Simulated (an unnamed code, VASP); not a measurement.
# Co (Co(0001)): VASP beside the unnamed code

Aim: how closely do two programs agree when they are given the same cell, functional and k mesh?

Program: the unnamed code. Level of theory: plane waves, with VASP 6.6.1 beside it; single point at PBE. Results are calculated unless marked as measured.

## (1) Starting point

The cell holds 4 atoms: 4 Co. Cell: a = 2.489 Å, b = 2.489 Å, c = 21.042 Å, α = 90.0°, β = 90.0°, γ = 60.0°. It derives from Co. As first built, before any earlier steps moved the atoms: 4 layers of hcp Co, cut at this functional's lattice. Vacuum lies along c.

## (2) VASP: single point, PBE

With cell and atoms fixed, the geometry can't cause a difference; cores, projectors, grids and the points listed under the comparison can.

Lines of VASP's logs that name or quote its potential files are left out.

Contents of INCAR:

```
SYSTEM = Co
PREC = Normal
ENCUT = 440
EDIFF = 1E-06
NELM = 120
ISMEAR = 1
SIGMA = 0.15
LREAL = .FALSE.
ALGO = Fast
GGA = PE
NBANDS = 31
ISPIN = 2
MAGMOM = 2 2 2 2
LASPH = .TRUE.
LMAXMIX = 4
LORBIT = 11
LWAVE = .FALSE.
LCHARG = .FALSE.
KPAR = 8
IDIPOL = 3
LDIPOL = .TRUE.
DIPOL = 0.5 0.5 0.5
LVHAR = .TRUE.
LVACPOTAV = .TRUE.
```

Contents of POSCAR:

```
Co
1.0
    2.4892217854      0.0000000000      0.0000000000
    1.2446108927      2.1557293018      0.0000000000
    0.0000000000      0.0000000000     21.0421269404
Co
4
Selective dynamics
Direct
    0.6666666700      0.6666666700      0.3564278500  F F F
    0.0000000000      0.0000000000      0.4521426200  F F F
    0.6666666700      0.6666666700      0.5499670084  T T T
    0.0000000000      0.0000000000      0.6422816307  T T T
```

Contents of KPOINTS:

```
Automatic mesh
0
Gamma
12 12 1
0 0 0
```

PAW data sets: Co (PBE family, release 64).

Command:

```bash
$ mpirun -np 8 vasp_std
```

Numbers of over 12 decimals in the logs are rounded to 6 here.

What it wrote:

```text
[banner, memory and clock lines left out]
running    8 mpi-ranks, on    1 nodes
 distrk:  each k-point on    1 cores,    8 groups
 distr:  one band on    1 cores,    1 groups

 POSCAR found type information on POSCAR Co
 POSCAR found :  1 types and       4 ions
|                                                                             |
|           W    W    AA    RRRRR   N    N  II  N    N   GGGG   !!!           |
|           W    W   A  A   R    R  NN   N  II  NN   N  G    G  !!!           |
|           W    W  A    A  R    R  N N  N  II  N N  N  G       !!!           |
|           W WW W  AAAAAA  RRRRR   N  N N  II  N  N N  G  GGG   !            |
|           WW  WW  A    A  R   R   N   NN  II  N   NN  G    G                |
|           W    W  A    A  R    R  N    N  II  N    N   GGGG   !!!           |
|                                                                             |
|     For optimal performance we recommend to set                             |
|       NCORE = 2 up to number-of-cores-per-socket                            |
|     NCORE specifies how many cores store one orbital (NPAR=cpu/NCORE).      |
|     This setting can greatly improve the performance of VASP for DFT.       |
|     The default, NCORE=1 might be grossly inefficient on modern             |
|     multi-core architectures or massively parallel machines. Do your        |
|     Unfortunately you need to use the default for GW and RPA                |
|     calculations (for HF NCORE is supported but not extensively tested      |
|     yet).                                                                   |
|                                                                             |

 LDA part: xc-table for (Slater+PW92), standard interpolation
 POSCAR, INCAR and KPOINTS ok, starting setup
 FFT: planning ... GRIDC
 FFT: planning ... GRID_SOFT
 FFT: planning ... GRID
 WAVECAR not read
 entering main loop
       N       E                     dE             d eps       ncg     rms          rms(c)
DAV:   1     0.239624961177E+03    0.23962E+03   -0.14467E+04  2356   0.109E+03
DAV:   2    -0.162523754999E+02   -0.25588E+03   -0.23657E+03  2391   0.261E+02
DAV:   3    -0.304436545436E+02   -0.14191E+02   -0.13722E+02  2706   0.892E+01
DAV:   4    -0.306312109244E+02   -0.18756E+00   -0.18747E+00  2640   0.112E+01
DAV:   5    -0.306377051126E+02   -0.64942E-02   -0.64940E-02  3638   0.136E+00    0.204E+01
RMM:   6    -0.373476416330E+02   -0.67099E+01   -0.36493E+01  2689   0.575E+01    0.400E+01
RMM:   7    -0.344041621990E+02    0.29435E+01   -0.99270E+00  2713   0.268E+01    0.370E+01
RMM:   8    -0.572606649518E+02   -0.22857E+02   -0.44720E+00  2839   0.187E+01    0.572E+01
RMM:   9    -0.278879779988E+02    0.29373E+02   -0.18550E+00  2740   0.124E+01    0.227E+01
RMM:  10    -0.307616838763E+02   -0.28737E+01   -0.43253E+00  2880   0.177E+01    0.331E+01
RMM:  11    -0.259117344523E+02    0.48499E+01   -0.22630E+00  2834   0.139E+01    0.162E+01
RMM:  12    -0.255100051517E+02    0.40173E+00   -0.66359E-01  2820   0.589E+00    0.575E+00
RMM:  13    -0.256711678630E+02   -0.16116E+00   -0.17422E-01  2710   0.335E+00    0.399E+00
RMM:  14    -0.259024798688E+02   -0.23131E+00   -0.34447E-01  2955   0.294E+00    0.247E+00
[...]
RMM:  29    -0.267088152621E+02   -0.70315E-03   -0.36111E-05  2829   0.212E-02    0.149E-02
RMM:  30    -0.267091184092E+02   -0.30315E-03   -0.10643E-05  2480   0.135E-02    0.106E-02
RMM:  31    -0.267093166053E+02   -0.19820E-03   -0.69971E-06  2313   0.891E-03    0.961E-03
RMM:  32    -0.267094132519E+02   -0.96647E-04   -0.35460E-06  2230   0.619E-03    0.845E-03
RMM:  33    -0.267094261151E+02   -0.12863E-04   -0.99620E-07  2073   0.434E-03    0.668E-03
RMM:  34    -0.267094334021E+02   -0.72870E-05   -0.83151E-07  1996   0.350E-03    0.574E-03
RMM:  35    -0.267094344592E+02   -0.10571E-05   -0.21547E-07  1920   0.242E-03    0.403E-03
RMM:  36    -0.267094349794E+02   -0.52014E-06   -0.12132E-07  1741   0.173E-03
|                                                                             |
|           W    W    AA    RRRRR   N    N  II  N    N   GGGG   !!!           |
|           W    W   A  A   R    R  NN   N  II  NN   N  G    G  !!!           |
|           W    W  A    A  R    R  N N  N  II  N N  N  G       !!!           |
|           W WW W  AAAAAA  RRRRR   N  N N  II  N  N N  G  GGG   !            |
|           WW  WW  A    A  R   R   N   NN  II  N   NN  G    G                |
|           W    W  A    A  R    R  N    N  II  N    N   GGGG   !!!           |
|                                                                             |
|     Did not find any points to average over, which means that no vacuum     |
|     field-free region was found. Please increase the size of  your cell     |
|     in the dimension of the dipole correction to obtain accurate            |
|     workfunction values.                                                    |
|                                                                             |

   1 F= -.26709435E+02 E0= -.26710555E+02  d E =0.336053E-02  mag=     6.7952
```

Parts of OUTCAR (step 2):

```text
ion  position               nearest neighbor table
   1  0.667  0.667  0.356-   2 2.47   2 2.47   2 2.47
   2  0.000  0.000  0.452-   1 2.47   1 2.47   1 2.47   3 2.51   3 2.51   3 2.51
   3  0.667  0.667  0.550-   4 2.42   4 2.42   4 2.42   2 2.51   2 2.51   2 2.51
   4  0.000  0.000  0.642-   3 2.42   3 2.42   3 2.42

  LATTYP: Found a hexagonal cell.
 ALAT       =     2.4892217854
 C/A-ratio  =     8.4532953487

 Subroutine GETGRP returns: Found  6 space group operations
 (whereof  6 operations were pure point group operations)

The static configuration has the point symmetry C_3v.

 Found     19 irreducible k-points:

   k-points           NKPTS =     19   k-points in BZ     NKDIM =     19   number of bands    NBANDS=     31

   dimension x,y,z NGX =    14 NGY =   14 NGZ =  108
   dimension x,y,z NGXF=    28 NGYF=   28 NGZF=  216

   ENCUT  =  440.0 eV  32.34 Ry    5.69 a.u.   4.26  4.26 35.99*2*pi/ulx,y,z

   NELECT =      36.0000    total number of electrons

 k-points in reciprocal lattice and weights: Automatic mesh
   0.00000000  0.00000000  0.00000000       0.007
   0.08333333 -0.00000000  0.00000000       0.042
   0.16666667 -0.00000000  0.00000000       0.042
   0.25000000 -0.00000000  0.00000000       0.042
   0.33333333 -0.00000000  0.00000000       0.042
   0.41666667 -0.00000000  0.00000000       0.042
   0.50000000 -0.00000000  0.00000000       0.021
   0.16666667  0.08333333  0.00000000       0.042
   0.25000000  0.08333333  0.00000000       0.083
[...]
-0.41666667  0.25000000  0.00000000       0.083
  -0.33333333  0.33333333  0.00000000       0.014

 dipolmoment           0.000000      0.000000     -0.001873 electrons x Angstroem

 average (electrostatic) potential at core
       1 -87.5160       2 -87.6225       3 -87.6382       4 -87.5119

 E-fermi :   1.0215

 spin component 1
 k-point     1 :       0.0000    0.0000    0.0000
  band No.  band energies     occupation
    ...
     20      -0.0505      1.00000
     21      -0.0505      1.00000
     22       0.0621      1.00000
     23       0.0621      1.00000
     24       0.1981      1.00000
     25       1.1945     -0.03459
     26       5.6964      0.00000
     27       5.7714      0.00000
     28       7.1286      0.00000
     29       8.0064      0.00000
    ...

 k-point     2 :       0.0833   -0.0000    0.0000
  band No.  band energies     occupation
    ...
     20      -0.4187      1.00000
     21      -0.1823      1.00000
     22      -0.0514      1.00000
     23       0.0796      1.00000
     24       0.8670      1.02802
     25       1.9356     -0.00000
     26       5.9232      0.00000
     27       5.9809      0.00000
     28       7.3565      0.00000
     29       8.1796      0.00000
    ...

 k-point     3 :       0.1667   -0.0000    0.0000
  band No.  band energies     occupation
    ...
     19      -0.5175      1.00000
     20      -0.4901      1.00000
     21      -0.0561      1.00000
     22       0.1178      1.00000
     23       0.1628      1.00000
     24       1.7922     -0.00000
     25       3.2475     -0.00000
     26       6.5621      0.00000
     27       6.6406      0.00000
     28       8.0392      0.00000
    ...

 k-point     4 :       0.2500   -0.0000    0.0000
  band No.  band energies     occupation
    ...
     19      -0.3958      1.00000
     20      -0.3952      1.00000
     21      -0.0488      1.00000
     22       0.1582      1.00000
     23       0.7475      1.01342
     24       2.8703     -0.00000
     25       4.7934      0.00000
     26       7.5469      0.00000
     27       7.7845      0.00000
     28       9.1702      0.00000
    ...

 k-point     5 :       0.3333   -0.0000    0.0000
  band No.  band energies     occupation
    ...
     18      -0.1275      1.00000
     19      -0.1153      1.00000
     20      -0.0470      1.00000
     21       0.0440      1.00000
     22       0.2159      1.00000
     23       1.6352     -0.00000
     24       4.1009      0.00000
     25       6.5355      0.00000
     26       8.7247      0.00000
     27       9.3704      0.00000
    ...

 k-point     6 :       0.4167   -0.0000    0.0000
  band No.  band energies     occupation
    ...
     17       0.1343      1.00000
     18       0.2189      1.00000
     19       0.3197      1.00000
     20       0.3689      1.00000
     21       0.9043      0.98517
     22       1.0823      0.18652
     23       2.8426     -0.00000
     24       4.9227      0.00000
     25       7.8955      0.00000
     26       8.0912      0.00000
    ...

  Total       -1.4352197     -1.4352197     -0.7881265      0.0000000     -0.0000000      0.0000000
  in kB      -20.3648638    -20.3648638    -11.1830191      0.0000000     -0.0000000      0.0000000
  external PRESSURE =     -17.3042489 kB  Pullay stress =       0.0000000 kB

  energy-cutoff  :      440.00
  volume of cell :      112.91
      direct lattice vectors                 reciprocal lattice vectors
     2.489221785  0.000000000  0.000000000     0.401731981 -0.231940068  0.000000000
     1.244610893  2.155729302  0.000000000     0.000000000  0.463880135  0.000000000
     0.000000000  0.000000000 21.042126940     0.000000000  0.000000000  0.047523713

 POSITION                                       TOTAL-FORCE (eV/Angst)
 -----------------------------------------------------------------------------------
      2.48922      1.43715      7.50000         0.000000      0.000000      0.413993
      0.00000      0.00000      9.51404        -0.000000      0.000000     -0.450152
      2.48922      1.43715     11.57248         0.000000     -0.000000      0.018166
      0.00000      0.00000     13.51497         0.000000     -0.000000      0.017993
 -----------------------------------------------------------------------------------
    total drift:                                0.000000      0.000000     -0.006297

  FREE ENERGIE OF THE ION-ELECTRON SYSTEM (eV)
  ---------------------------------------------------
  free  energy   TOTEN  =       -26.7094349794 eV

  energy  without entropy=      -26.7127955064  energy(sigma->0) =      -26.71055516

 vacuum level on the upper side and lower side of the slab         5.934         5.994

 total charge
# of ion       s       p       d       tot
------------------------------------------
    1        0.479   0.403   7.228   8.110
    2        0.485   0.514   7.256   8.255
    3        0.493   0.531   7.268   8.292
    4        0.488   0.419   7.244   8.150
--------------------------------------------------
tot          1.944   1.867  28.995  32.807

 magnetization (x)
# of ion       s       p       d       tot
------------------------------------------
    1       -0.012  -0.044   1.801   1.745
    2       -0.013  -0.051   1.768   1.704
    3       -0.013  -0.051   1.757   1.692
    4       -0.012  -0.044   1.784   1.728
--------------------------------------------------
tot         -0.050  -0.190   7.110   6.869

[... 6 further parts left out ...]
```

(Continued in part 2 of 2.)

[Lines on the potential files, build, host, timing and source positions are cut from VASP's logs without a mark.]

[Logs are printed without paths, hosts, clocks, repeated set-up lines and the standing remarks that a program may print on its own settings, such as how far it seeks lower states.]

[Hosts, paths, dates, database ids (printed as entryN), source tags and the programs' standing remarks are cut or masked in the printed files.]
